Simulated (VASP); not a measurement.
Input:

```
CELL_PARAMETERS angstrom
      1.98578     1.14649     6.60479
     -1.98578     1.14649     6.60479
      0.00000    -2.29298     6.60479
ATOMIC_POSITIONS crystal
  Na 0.00000 0.00000 0.00000
  Y  0.50000 0.50000 0.50000
  S  0.24299 0.24299 0.24299
  S  0.75701 0.75701 0.75701
```

Method: r2SCAN meta-GGA, VASP's PBE PAW potentials (set 64) (plane waves; VASP 6.6.1). Settings: 400 eV cut-off, 6×6×6 Γ-centred mesh, Gaussian smearing of 0.050 eV, potentials Na_pv Y_sv S.

**Question.** Estimate the energy per atom (σ→0), band gap (on the k-mesh) with the smallest direct gap where there is one.

**Answer.** 
```yaml
band gap (on the k-mesh): 2.71 eV
smallest direct gap (on the k-mesh): 3.54 eV
energy per atom (σ→0): -12.121 eV/atom
```

Only differences to runs with the same potentials and settings are physical.

The structure comes from a computed database's NaYS2 entry (R-3m); how it stands against other phases isn't given here. It was relaxed first. The start is the result of an earlier pass.
